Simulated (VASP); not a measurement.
VASP runs on MgCoF₆ (space group R-3) share one base input (LDA (Ceperley-Alder, Perdew-Zunger), plane waves, VASP's LDA PAW potentials (set 64)) and change the settings named in each case.

**POSCAR**
```
MgCoF6
1
    2.5092000000     1.4486870000     4.4313770000
   -2.5092000000     1.4486870000     4.4313770000
    0.0000000000    -2.8973750000     4.4313770000
Mg Co F
1 1 6
Direct
  0.5000000000   0.5000000000   0.5000000000
  0.0000000000   0.0000000000   0.0000000000
  0.8736100000   0.2401970000   0.6456400000
  0.1263900000   0.7598030000   0.3543600000
  0.6456400000   0.8736100000   0.2401970000
  0.3543600000   0.1263900000   0.7598030000
  0.2401970000   0.6456400000   0.8736100000
  0.7598030000   0.3543600000   0.1263900000
```

INCAR:
```
LMAXMIX = 4   # l cut-off of mixed one-centre charges
SIGMA = 0.01   # width (eV)
EDIFF = 1E-6
ISMEAR = -1
LCHARG = .FALSE.
ENCUT = 400   # plane-wave cut-off (eV)
LORBIT = 11
LWAVE = .FALSE.
ISIF = 2
LREAL = .FALSE.   # projection in real space or not
NELM = 100   # most electronic steps
LASPH = .TRUE.
SYSTEM = MgCoF6
ISPIN = 2
ALGO = Normal   # blocked Davidson
PREC = Accurate
```

File KPOINTS:
```
kpoints
0
G
 4 4 4
0 0 0
```

POTCAR, in this order: Mg Co F (LDA.64 set). Program: vasp_std. The INCAR's line for the spin-polarised start is left out here.

```json
[
 {"change": "base run", "E(σ→0) (eV/atom)": "-5.2227", "pressure (GPa)": "-13.86", "largest force (eV/Å)": "0.125", "gap on the mesh (eV)": "0.04", "moment (μB)": "5.16", "−TS (eV)": "-0.0010"},
 {"change": "GGA = PS, POTCAR Mg Co F (PBE.64 set)", "E(σ→0) (eV/atom)": "(withheld)", "pressure (GPa)": "(withheld)", "largest force (eV/Å)": "(withheld)", "gap on the mesh (eV)": "(withheld)", "moment (μB)": "(withheld)", "−TS (eV)": "(withheld)"},
 {"change": "KPOINTS 3×3×3 Γ-centred mesh (not converged)", "E(σ→0) (eV/atom)": "-5.2226", "pressure (GPa)": "-13.86", "largest force (eV/Å)": "0.109", "gap on the mesh (eV)": "0.00", "moment (μB)": "4.74", "−TS (eV)": "-0.0062"},
 {"change": "LDAU = .TRUE., LDAUJ = 0 0 0, LDAUL = -1 2 -1, LDAUTYPE = 2, LDAUU = 0 6.0 0", "E(σ→0) (eV/atom)": "(withheld)", "pressure (GPa)": "(withheld)", "largest force (eV/Å)": "(withheld)", "gap on the mesh (eV)": "(withheld)", "moment (μB)": "(withheld)", "−TS (eV)": "(withheld)"}
]
```

Question: Complete the blanks.

Answer: 
- LDAU = .TRUE., LDAUJ = 0 0 0, LDAUL = -1 2 -1, LDAUTYPE = 2, LDAUU = 0 6.0 0, E(σ→0) (eV/atom): -4.8828
- LDAU = .TRUE., LDAUJ = 0 0 0, LDAUL = -1 2 -1, LDAUTYPE = 2, LDAUU = 0 6.0 0, pressure (GPa): -19.39
- LDAU = .TRUE., LDAUJ = 0 0 0, LDAUL = -1 2 -1, LDAUTYPE = 2, LDAUU = 0 6.0 0, largest force (eV/Å): 0.712
- LDAU = .TRUE., LDAUJ = 0 0 0, LDAUL = -1 2 -1, LDAUTYPE = 2, LDAUU = 0 6.0 0, gap on the mesh (eV): 1.60
- LDAU = .TRUE., LDAUJ = 0 0 0, LDAUL = -1 2 -1, LDAUTYPE = 2, LDAUU = 0 6.0 0, moment (μB): 5.00
- LDAU = .TRUE., LDAUJ = 0 0 0, LDAUL = -1 2 -1, LDAUTYPE = 2, LDAUU = 0 6.0 0, −TS (eV): 0.0000
- GGA = PS, POTCAR Mg Co F (PBE.64 set), E(σ→0) (eV/atom): -4.8868
- GGA = PS, POTCAR Mg Co F (PBE.64 set), pressure (GPa): -9.62
- GGA = PS, POTCAR Mg Co F (PBE.64 set), largest force (eV/Å): 0.207
- GGA = PS, POTCAR Mg Co F (PBE.64 set), gap on the mesh (eV): 0.20
- GGA = PS, POTCAR Mg Co F (PBE.64 set), moment (μB): 5.00
- GGA = PS, POTCAR Mg Co F (PBE.64 set), −TS (eV): 0.0000

Energies of different potentials or functionals have different zeros. At this cut-off the stress carries a Pulay error, which pulls relaxed volumes low. The run has a spin-polarised start. Co, the one magnetic ion in the cell, was started at 3 μB and ended at or near high-spin d⁵, with all moments parallel. Neither the low-spin state usual for Co⁴⁺ in fluorides nor other spin orders were tried in these runs. The plain LDA moment changes with the mesh and is not converged.

The structure comes from a computed database's MgCoF6 entry; how it stands against other phases isn't given here. The cell was not relaxed at this level, forces remain on its atoms, and it may have been scaled.
